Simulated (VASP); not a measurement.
# TaHSeS in VASP: single point with PBE+D3(BJ)

Aim: the single point of TaHSeS with PBE+D3(BJ).

Program: VASP 6.6.1. These are calculated values, not measurements. Logs are shortened: lines on timing, memory, paths and dates and some standing lists are left out, and cuts for length are marked.

### Step 1. The cell of the first run

The cell holds a slab with vacuum, 4 atoms: a = 3.375 Å, b = 3.375 Å, c = 18.741 Å, α = 90.00°, β = 90.00°, γ = 120.00°.

The cell was built by a generator and needn't be a form met in nature.

### Step 2. Single point, PBE+D3(BJ), collinear spin, typed start (H over (3/6, 2/6) of the surface cell, its height relaxed)

The input, INCAR:

```
PREC = Accurate
ENCUT = 520
EDIFF = 1E-6
ISMEAR = 0
SIGMA = 0.1
LREAL = F
LASPH = T
NELM = 150
ALGO = Fast
ISIF = 2
LWAVE = F
LCHARG = F
ISPIN = 2
MAGMOM = 0 0 0 1
LORBIT = 11
LMAXMIX = 4
LDIPOL = T
IDIPOL = 3
DIPOL = 0.5 0.5 0.327
GGA = PE
IVDW = 12
NBANDS = 24
```

The input, KPOINTS:

```
regular mesh
0
Gamma
  9 9 1
```

The input, POSCAR:

```
TaHSeS
1.0
    3.3748481083      0.0000000000      0.0000000000
   -1.6874240542      2.9227041957      0.0000000000
    0.0000000000      0.0000000000     18.7410736773
Ta S Se H
1 1 1 1
Direct
    0.0000000000      0.0000000000      0.3056522398
    0.3333333333      0.6666666667      0.3863745377
    0.3333333333      0.6666666667      0.2134349434
    0.8333333333      1.0000000000      0.4023591665
```

Potentials or basis: VASP PAW PBE potentials, release 64 (Ta_pv, S, Se, H).

Run with:

```console
cat potpaw_PBE.64/Ta_pv/POTCAR potpaw_PBE.64/S/POTCAR potpaw_PBE.64/Se/POTCAR potpaw_PBE.64/H/POTCAR > POTCAR
mpirun -np 1 vasp_std > vasp.out
```

OUTCAR:

```text
PREC = Accurate
   ENCUT = 520
   EDIFF = 1E-6
   ISMEAR = 0
   LREAL = F
   LASPH = T
   NELM = 150
   ISIF = 2
   ISPIN = 2
   LORBIT = 11
   GGA = PE
   IVDW = 12
 IVDW          = 12

 ion  position               nearest neighbor table
   1  0.000  0.000  0.306-   4 1.90   2 2.47   2 2.47   2 2.47   3 2.60   3 2.60   3 2.60
   2  0.333  0.667  0.386-   4 1.52   1 2.47   1 2.47   1 2.47
   3  0.333  0.667  0.213-   1 2.60   1 2.60   1 2.60
   4  0.833  0.000  0.402-   2 1.52   1 1.90

  LATTYP: Found a hexagonal cell.
 ALAT       =     3.3748481083
 C/A-ratio  =     5.5531606389

  Lattice vectors:

 A1 = (   3.3748481083,   0.0000000000,   0.0000000000)
 A2 = (  -1.6874240542,   2.9227041957,   0.0000000000)
 A3 = (   0.0000000000,   0.0000000000,  18.7410736773)

Analysis of symmetry for initial positions (statically):
=====================================================================
 Subroutine PRICEL returns:
 Original cell was already a primitive cell.

 Routine SETGRP: Setting up the symmetry group for a
 hexagonal supercell.

 Subroutine GETGRP returns: Found  1 space group operations
 (whereof  1 operations were pure point group operations)
 out of a pool of 24 trial point group operations.

The static configuration has the point symmetry C_1 .

Analysis of symmetry for dynamics (positions and initial velocities):
=====================================================================
 Subroutine PRICEL returns:
 Original cell was already a primitive cell.

 Routine SETGRP: Setting up the symmetry group for a
 hexagonal supercell.

 Subroutine GETGRP returns: Found  1 space group operations
 (whereof  1 operations were pure point group operations)
 out of a pool of 24 trial point group operations.

The dynamic configuration has the point symmetry C_1 .

Analysis of structural, dynamic, and magnetic symmetry:
=====================================================================
 Subroutine PRICEL returns:
 Original cell was already a primitive cell.

 Routine SETGRP: Setting up the symmetry group for a
 hexagonal supercell.

 Subroutine GETGRP returns: Found  1 space group operations
 (whereof  1 operations were pure point group operations)
 out of a pool of 24 trial point group operations.

The overall configuration has the point symmetry C_1 .

 Subroutine INISYM returns: Found  1 space group operations
 (whereof  1 operations are pure point group operations),
 and found     1 'primitive' translations

----------------------------------------------------------------------------------------

                                     Primitive cell

  volume of cell :     184.8560

  direct lattice vectors                    reciprocal lattice vectors
     3.374848108  0.000000000  0.000000000     0.296309632  0.171074446  0.000000000
    -1.687424054  2.922704196  0.000000000     0.000000000  0.342148891  0.000000000
     0.000000000  0.000000000 18.741073677     0.000000000  0.000000000  0.053358736

  length of vectors
     3.374848108  3.374848108 18.741073677     0.342148891  0.342148891  0.053358736

  position of ions in fractional coordinates (direct lattice)
     0.000000000  0.000000000  0.305652240
     0.333333333  0.666666667  0.386374538
     0.333333333  0.666666667  0.213434943
     0.833333333  0.000000000  0.402359166

  ion indices of the primitive-cell ions
   primitive index   ion index
                 1           1
                 2           2
                 3           3
                 4           4

----------------------------------------------------------------------------------------

 KPOINTS: regular mesh

Automatic generation of k-mesh.
 Grid dimensions read from file:
 generate k-points for:    9    9    1

 Generating k-lattice:

  Cartesian coordinates                     Fractional coordinates (reciprocal lattice)
     0.032923292  0.019008272  0.000000000     0.111111111  0.000000000  0.000000000
     0.000000000  0.038016543  0.000000000     0.000000000  0.111111111  0.000000000
     0.000000000  0.000000000  0.053358736     0.000000000  0.000000000  1.000000000

  Length of vectors
     0.038016543  0.038016543  0.053358736

  Shift w.r.t. Gamma in fractional coordinates (k-lattice)
     0.000000000  0.000000000  0.000000000

 Subroutine IBZKPT returns following result:
 ===========================================

 Found     41 irreducible k-points:

 Following reciprocal coordinates:
            Coordinates               Weight
  0.000000  0.000000  0.000000      1.000000
  0.111111 -0.000000  0.000000      2.000000
  0.000000  0.111111  0.000000      2.000000
 -0.111111  0.111111  0.000000      2.000000
  0.222222  0.000000  0.000000      2.000000
  0.000000  0.222222  0.000000      2.000000
[... 16 lines left out ...]
  0.333333  0.111111  0.000000      2.000000
 -0.111111  0.444444  0.000000      2.000000
 [... further k-points ...]
   k-points           NKPTS =     41   k-points in BZ     NKDIM =     41   number of bands    NBANDS=     24
   number of dos      NEDOS =    301   number of ions     NIONS =      4
   total plane-waves  NPLWV = 109760
   dimension x,y,z NGX =    28 NGY =   28 NGZ =  140
   dimension x,y,z NGXF=    56 NGYF=   56 NGZF=  280
   ions per type =               1   1   1   1
   NGX,Y,Z   is equivalent  to a cutoff of  13.79, 13.79, 12.42 a.u.
   NGXF,Y,Z  is equivalent  to a cutoff of  27.59, 27.59, 24.84 a.u.
 SYSTEM =  unknown system
   PREC   = accura    normal or accurate (medium, high low for compatibility)
   ISTART =      0    job   : 0-new  1-cont  2-samecut
   ICHARG =      2    charge: 1-file 2-atom 10-const
   ISPIN  =      2    spin polarized calculation?
   LNONCOLLINEAR =      F non collinear calculations
   LSORBIT =      F    spin-orbit coupling
   LASPH  =      T    aspherical Exc in radial PAW
   ENCUT  =  520.0 eV  38.22 Ry    6.18 a.u.   6.27  6.27 34.85*2*pi/ulx,y,z
   NELM   =    150;   NELMIN=  2; NELMDL= -5     # of ELM steps
   EDIFF  = 0.1E-05   stopping-criterion for ELM
   LREAL  =      F    real-space projection
   EDIFFG = 0.1E-04   stopping-criterion for IOM
   NSW    =      0    number of steps for IOM
   IBRION =     -1    ionic relax: 0-MD 1-quasi-New 2-CG
   NFREE  =      0    steps in history (QN), initial steepest desc. (CG)
   ISIF   =      2    stress and relaxation
   ISYM   =      2    0-nonsym 1-usesym 2-fastsym
   POTIM  = 0.5000    time-step for ionic-motion
   TEBEG  =    0.0;   TEEND  =   0.0 temperature during run
   PSTRESS=    0.0 pullay stress
   NELECT =      24.0000    total number of electrons
   NUPDOWN=      -1.0000    fix difference up-down
   EMIN   =  10.00;   EMAX   =-10.00  energy-range for DOS
   EFERMI =   0.00;   METHOD = LEGACY
   ISMEAR =     0;   SIGMA  =   0.10  broadening in eV -4-tet -1-fermi 0-gaus
   EFERMI_NEDOS =   21; number of points for ismear=-14 and -15
   IALGO  =     68    algorithm
   IMIX   =      4    mixing-type and parameters
     AMIX     =   0.40;   BMIX     =  1.00
     AMIX_MAG =   1.60;   BMIX_MAG =  1.00
  volume/ion in A,a.u.               =      46.21       311.87
  Fermi-wavevector in a.u.,A,eV,Ry     =   0.828961  1.566509  9.349600  0.687176
  Thomas-Fermi vector in A             =   1.941426
   LORBIT       =     11    0 simple, 1 ext, 2 COOP (PROOUT), +10 PAW based schemes
   GGA     = PE    functional components
   LHFCALC =     F    Hartree Fock is set to
   AEXX    =    0.0000 exact exchange contribution
   IVDW    =    12    specifies the selected vdW correction
   LEPSILON=     F    determine dielectric tensor
   LRPA    =     F    only Hartree local field effects (RPA)
 spin polarized calculation
 RMM-DIIS sequential band-by-band and
 Gauss-broadening in eV      SIGMA  =   0.10
  energy-cutoff  :      520.00
  volume of cell :      184.86
 maximum number of plane-waves:      5001
 NGX is ok and might be reduce to    28
   NGX = 13   NGY = 13   NGZ = 69

 number of electron      24.0000000 magnetization       0.0000175

 dipolmoment           0.000000      0.000000     -0.050289 electrons x Angstroem

 Free energy of the ion-electron system (eV)
  ---------------------------------------------------
  ext. energy  EPLUGINS =         0.00000000
  ---------------------------------------------------
  free energy    TOTEN  =       -24.77967754 eV

  energy without entropy =      -24.77967754  energy(sigma->0) =      -24.77967754

 E-fermi :  -0.6484     XC(G=0):  -4.1109

 val. band max:       -1.1914987353   @ k =   0.3333   0.3333   0.0000
 cond. band min:      -0.1444945251   @ k =  -0.2222   0.3333   0.0000
 fundamental gap:      1.0470042102
 Fermi energy:        -0.6483605518

 spin component 1

 k-point     1 :       0.0000    0.0000    0.0000
  band No.  band energies     occupation
      1     -36.1647      1.00000
      2     -35.9499      1.00000
      3     -35.9250      1.00000
      4     -17.1255      1.00000
      5     -14.8874      1.00000
      6      -8.3065      1.00000
[... 16 lines left out ...]
     23       6.4720      0.00000
     24       6.9480      0.00000

 k-point     2 :       0.1111   -0.0000    0.0000
  band No.  band energies     occupation
      1     -36.1593      1.00000
      2     -35.9642      1.00000
      3     -35.9491      1.00000
      4     -16.9650      1.00000
      5     -14.7872      1.00000
      6      -8.2576      1.00000
[... 16 lines left out ...]
     23       6.7210      0.00000
     24       7.2509      0.00000
[... 565 lines left out ...]
     23       7.4893      0.00000
     24       7.9138      0.00000

 k-point    24 :      -0.1111    0.4444    0.0000
  band No.  band energies     occupation
      1     -36.1804      1.00000
      2     -36.1198      1.00000
      3     -35.9920      1.00000
      4     -15.7615      1.00000
      5     -13.8927      1.00000
      6      -9.6647      1.00000
[... 16 lines left out ...]
     23       7.4361      0.00000
     24       7.9420      0.00000

 [... further k-points ...]

 spin component 2

 k-point     1 :       0.0000    0.0000    0.0000
  band No.  band energies     occupation
      1     -36.1647      1.00000
      2     -35.9499      1.00000
      3     -35.9250      1.00000
      4     -17.1255      1.00000
      5     -14.8874      1.00000
      6      -8.3065      1.00000
[... 16 lines left out ...]
     23       6.4724      0.00000
     24       6.9478      0.00000

 k-point     2 :       0.1111   -0.0000    0.0000
  band No.  band energies     occupation
      1     -36.1593      1.00000
      2     -35.9642      1.00000
      3     -35.9490      1.00000
      4     -16.9650      1.00000
      5     -14.7872      1.00000
      6      -8.2576      1.00000
[... 16 lines left out ...]
     23       6.7107      0.00000
     24       7.2334      0.00000
[... 565 lines left out ...]
     23       7.4859      0.00000
     24       7.9045      0.00000

 k-point    24 :      -0.1111    0.4444    0.0000
  band No.  band energies     occupation
      1     -36.1804      1.00000
      2     -36.1198      1.00000
      3     -35.9920      1.00000
      4     -15.7615      1.00000
      5     -13.8927      1.00000
      6      -9.6647      1.00000
[... 16 lines left out ...]
     23       7.4241      0.00000
     24       7.9398      0.00000

 [... further k-points ...]

------------------------ aborting loop because EDIFF is reached ----------------------------------------

 vacuum level on the upper side and lower side of the slab       (xc-potential included)        -0.450         0.446

 Edisp (eV)   -1.01653

 E8    (eV) :    -0.4596

  FORCE on cell =-STRESS in cart. coord.  units (eV):
  Direction    XX          YY          ZZ          XY          YZ          ZX
  --------------------------------------------------------------------------------------
  -------------------------------------------------------------------------------------
  Total       1.44936     1.58464     0.88356     0.23816    -0.40943    -0.81230
  in kB      12.56182    13.73436     7.65797     2.06421    -3.54863    -7.04032
  external pressure =       11.32 kB  Pullay stress =        0.00 kB

 VOLUME and BASIS-vectors are now :
 -----------------------------------------------------------------------------
  energy-cutoff  :      520.00
  volume of cell :      184.86
      direct lattice vectors                 reciprocal lattice vectors
     3.374848108  0.000000000  0.000000000     0.296309632  0.171074446  0.000000000
    -1.687424054  2.922704196  0.000000000     0.000000000  0.342148891  0.000000000
     0.000000000  0.000000000 18.741073677     0.000000000  0.000000000  0.053358736

 POSITION                                       TOTAL-FORCE (eV/Angst)
 -----------------------------------------------------------------------------------
      0.00000      0.00000      5.72825         0.397130      0.366958     -0.895593
     -0.00000      1.94847      7.24107        -0.984703     -0.247995      0.780608
     -0.00000      1.94847      4.00000         0.109464     -0.051220      0.132419
      2.81237      0.00000      7.54064         0.478109     -0.067743     -0.017433
 -----------------------------------------------------------------------------------
    total drift:                               -0.000018     -0.000009     -0.000313

  FREE ENERGIE OF THE ION-ELECTRON SYSTEM (eV)
  ---------------------------------------------------
  free  energy   TOTEN  =       -25.7962124827 eV

  energy  without entropy=      -25.7962124827  energy(sigma->0) =      -25.79621248

 vacuum level on the upper side and lower side of the slab         2.920         3.842

 total charge

# of ion       s       p       d       tot
------------------------------------------
    1        0.285   6.190   2.421   8.896
    2        1.336   2.416   0.000   3.752
    3        1.473   2.368   0.050   3.891
    4        0.512   0.038   0.000   0.550
--------------------------------------------------
tot          3.606  11.012   2.472  17.090

 magnetization (x)

# of ion       s       p       d       tot
------------------------------------------
    1       -0.000  -0.000   0.000   0.000
    2       -0.000  -0.000   0.000  -0.000
    3       -0.000  -0.000   0.000  -0.000
    4        0.000  -0.000   0.000   0.000
--------------------------------------------------
tot         -0.000  -0.000   0.000  -0.000
```

Wall time 5.7 min (1 thread of Intel Xeon 6975P-C (Granite Rapids), shared host); peak memory 0.63 GiB.

Results:

```
Free energy                                           : -25.7962 eV
Largest force                                         : 1.281 eV/Å
Band gap on the k mesh                                : 1.05 eV, indirect (least direct gap 1.06 eV)
Net moment                                            : 0.00 μB per cell
Valence electrons inside the program's atomic spheres : Ta 8.90; S 3.75; Se 3.89; H 0.55
Dispersion energy per atom                            : -0.254 eV
```

Forces in eV/Å, atoms in the order of the input:
```
Ta   0.397  0.367 -0.896
S   -0.985 -0.248  0.781
Se   0.109 -0.051  0.132
H    0.478 -0.068 -0.017
```

Caveat: spin-orbit coupling is left out, which moves the levels of the heavy elements.
